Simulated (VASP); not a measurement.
Data:

```xyz
54
Lattice="0.0000 7.8340 7.8340 7.8340 0.0000 7.8340 7.8340 7.8340 0.0000" Properties=species:S:1:pos:R:3 pbc="T T T"
Mg     0.0000     0.0000     0.0000
Mg     2.6113     2.6113     0.0000
Mg     5.2226     5.2226     0.0000
Mg     2.6113     0.0000     2.6113
Mg     5.2226     2.6113     2.6113
Mg     7.8340     5.2226     2.6113
Mg     5.2226     0.0000     5.2226
Mg     7.8340     2.6113     5.2226
Mg    10.4453     5.2226     5.2226
Mg     0.0000     2.6113     2.6113
Mg     2.6113     5.2226     2.6113
Mg     5.2226     7.8340     2.6113
Mg     2.6113     2.6113     5.2226
Mg     5.2226     5.2226     5.2226
Mg     7.8248     7.8311     7.8120
Mg     7.8040     7.7967     5.1945
Mg     5.2226     2.6113     7.8340
Mg     7.8071     5.2010     7.8114
Mg    10.4462     7.7930     7.8498
Mg     0.0000     5.2226     5.2226
Mg     2.6113     7.8340     5.2226
Mg     5.2226    10.4453     5.2226
Mg     2.6113     5.2226     7.8340
Mg     5.2674     7.8729     7.8740
Mg     7.8564    10.4403     7.8359
Mg     5.2226     5.2226    10.4453
Mg     7.8786     7.8494    10.4725
Mg    10.4453    10.4453    10.4453
S      2.6113     2.6113     2.6113
S      5.2226     5.2226     2.6113
S      7.8340     7.8340     2.6113
S      5.2226     2.6113     5.2226
S      7.8340     5.2226     5.2226
S     10.4453     7.8340     5.2226
S      7.8340     2.6113     7.8340
S     10.4453     5.2226     7.8340
S     13.0566     7.8340     7.8340
S      2.6113     5.2226     5.2226
S      5.2226     7.8340     5.2226
S      7.8340    10.4453     5.2226
S      5.2226     5.2226     7.8340
S     10.4453    10.4453     7.8340
S      7.8340     5.2226    10.4453
S     10.4453     7.8340    10.4453
S     13.0566    10.4453    10.4453
S      2.6113     7.8340     7.8340
S      5.2226    10.4453     7.8340
S      7.8340    13.0566     7.8340
S      5.2226     7.8340    10.4453
S      7.8340    10.4453    10.4453
S     10.4453    13.0566    10.4453
S      7.8340     7.8340    13.0566
S     10.4453    10.4453    13.0566
S     13.0566    13.0566    13.0566
```
Cell charge -1.

Method: PBE GGA, VASP's PBE PAW potentials (set 64) (plane waves; VASP). Settings: PREC = Normal, LREAL = Auto, ISYM = 0, NELECT = 213.0, EDIFF = 1E-5, 400 eV cut-off, 1×1×1 Γ-centred mesh, Gaussian smearing of 0.050 eV, potentials Mg S. The cell's moment is fixed (NUPDOWN = 1). Other moments, such as 3 μB, aren't compared here, so this spin state may not be the defect's ground state.

The cell is charged, with a uniform compensating background. The supercell is sampled at Γ alone, which is coarse: total energies, pressure and levels can be off, energies of defects by several tenths of an eV. The run has a spin-polarised start.

Task: The ions are relaxed. Give the cell that the relaxation ends in.

Result: 
```xyz
54
Lattice="0.0000 7.8340 7.8340 7.8340 0.0000 7.8340 7.8340 7.8340 0.0000" Properties=species:S:1:pos:R:3 pbc="T T T"
Mg     0.0028     7.8315     7.8312
Mg     2.6269     2.6262     0.0008
Mg     5.2075    13.0409     7.8339
Mg    10.4635     7.8341     2.6305
Mg     5.2303    10.4401    10.4396
Mg     7.8349    13.0398    10.4593
Mg    13.0399    15.6670    13.0400
Mg     7.8334    10.4580    13.0395
Mg    10.4368     5.2295     5.2321
Mg     0.0014     2.6289     2.6294
Mg    10.4376     5.2292    10.4368
Mg     5.2087     7.8352     2.6301
Mg    10.4360    10.4344     5.2333
Mg     5.2275     5.2290     5.2318
Mg     7.8438     7.8271     7.8248
Mg     7.8284     7.8271     5.0547
Mg    13.0408    10.4611     7.8347
Mg     7.8298     5.0616     7.8302
Mg    10.6079     7.8309     7.8395
Mg    15.6672    13.0377    13.0375
Mg     2.6279     7.8323     5.2086
Mg     5.2305    10.4380     5.2322
Mg    10.4612    13.0405     7.8339
Mg     5.0728     7.8384     7.8381
Mg     7.8346    10.5967     7.8373
Mg     5.2316     5.2319    10.4372
Mg     7.8387     7.8379    10.6003
Mg    10.4411    10.4389    10.4378
S      2.6096     2.6075     2.6145
S      5.2237     5.2256     2.6140
S      7.8346     7.8332     2.5651
S      5.2218     2.6072     5.2227
S      7.8312     5.1800     5.1853
S     10.4803     7.8311     5.1914
S      7.8344     2.5655     7.8337
S     10.4844     5.1804     7.8344
S     13.1034     7.8330     7.8341
S      2.6070     5.2208     5.2216
S      5.1846     7.8336     5.1931
S      7.8330    10.4780     5.1922
S      5.1821     5.1846     7.8337
S     10.4849    10.4842     7.8366
S      7.8349     5.1878    10.4754
S     10.4871     7.8342    10.4822
S     13.0617    10.4455    10.4471
S      2.5731     7.8339     7.8351
S      5.1837    10.4855     7.8361
S      7.8353    13.0955     7.8338
S      5.1888     7.8361    10.4788
S      7.8357    10.4825    10.4790
S     10.4464    13.0611    10.4471
S      7.8357     7.8326    13.0986
S     10.4449    10.4425    13.0558
S     13.0607    13.0566    13.0556
```
Cell charge -1. The cell ends with 1.00 μB, on the first 30 sites 0.00 0.01 0.01 0.00 0.00 0.00 0.00 0.00 0.00 0.00 0.00 0.00 0.00 0.00 0.06 -0.07 0.01 0.06 0.06 0.00 0.00 0.00 0.01 0.06 0.06 0.00 -0.07 0.00 0.00 0.00 μB.

Task: How much energy does the relaxation gain?

Result: The energy (σ→0) changes by -10.9 meV/atom, in 13 ionic steps.

```json
[
 {"step": "1", "E(σ→0) (eV)": "-206.5909", "max force (eV/Å)": "1.197", "pressure (GPa)": "4.77", "volume (Å³)": "961.55"},
 {"step": "2", "E(σ→0) (eV)": "-206.8935", "max force (eV/Å)": "0.776", "pressure (GPa)": "4.82", "volume (Å³)": "961.55"},
 {"step": "3", "E(σ→0) (eV)": "-207.1360", "max force (eV/Å)": "0.316", "pressure (GPa)": "4.96", "volume (Å³)": "961.55"},
 {"step": "4", "E(σ→0) (eV)": "-207.1388", "max force (eV/Å)": "0.273", "pressure (GPa)": "4.99", "volume (Å³)": "961.55"},
 {"step": "5", "E(σ→0) (eV)": "-207.1649", "max force (eV/Å)": "0.099", "pressure (GPa)": "4.99", "volume (Å³)": "961.55"},
 {"step": "6", "E(σ→0) (eV)": "-207.1712", "max force (eV/Å)": "0.097", "pressure (GPa)": "4.99", "volume (Å³)": "961.55"},
 {"step": "7", "E(σ→0) (eV)": "-207.1712", "max force (eV/Å)": "0.102", "pressure (GPa)": "5.00", "volume (Å³)": "961.55"},
 {"step": "8", "E(σ→0) (eV)": "-207.1759", "max force (eV/Å)": "0.050", "pressure (GPa)": "4.99", "volume (Å³)": "961.55"},
 {"step": "9", "E(σ→0) (eV)": "-207.1766", "max force (eV/Å)": "0.036", "pressure (GPa)": "4.99", "volume (Å³)": "961.55"},
 {"step": "10", "E(σ→0) (eV)": "-207.1766", "max force (eV/Å)": "0.036", "pressure (GPa)": "4.99", "volume (Å³)": "961.55"},
 {"step": "11", "E(σ→0) (eV)": "-207.1774", "max force (eV/Å)": "0.030", "pressure (GPa)": "4.99", "volume (Å³)": "961.55"},
 {"step": "12", "E(σ→0) (eV)": "-207.1776", "max force (eV/Å)": "0.034", "pressure (GPa)": "5.00", "volume (Å³)": "961.55"},
 {"step": "13", "E(σ→0) (eV)": "-207.1779", "max force (eV/Å)": "0.014", "pressure (GPa)": "5.00", "volume (Å³)": "961.55"}
]
```

The cell is a supercell of rock-salt MgS with a defect, an Mg atom on an S site: Mg_S, charge -1.
